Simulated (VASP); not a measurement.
A run of VASP 6.6.1:

INCAR

```
  PREC = Accurate
  ENCUT = 600
  EDIFF = 1E-6
  ISMEAR = -1
  SIGMA = 0.05
  LREAL = False
  LASPH = True
  NELM = 80
  ALGO = Fast
  ISIF = 3
  LWAVE = False
  LCHARG = False
  GGA = RP
  IVDW = 12
  IBRION = 2
  NSW = 40
  EDIFFG = -0.02
```

Contents of KPOINTS:

```
regular mesh
0
Gamma
  9 9 9
```

POSCAR

```
GaF
1.0
    0.0000000000      2.5769602800      2.5769602800
    2.5769602800      0.0000000000      2.5769602800
    2.5769602800      2.5769602800      0.0000000000
Ga F
1 1
Direct
    0.2500000000      0.2500000000      0.2500000000
    0.0000000000      0.0000000000      0.0000000000
```

Potentials or basis: VASP PAW PBE potentials, release 64 (Ga_d, F).

The run is started by

```bash
$ cat potpaw_PBE.64/Ga_d/POTCAR potpaw_PBE.64/F/POTCAR > POTCAR
$ mpirun -np 1 vasp_std > vasp.out
```

Hardware: 1 thread of AMD EPYC 7R13 Processor (Zen 3), with other jobs on the host.

How long does it take, and how much memory?

Run time: 2.4 min on 1 thread of AMD EPYC 7R13 Processor (Zen 3) (shared host), peak memory 0.16 GiB. Counts: scf iterations 77, k points 35, ion steps 6.
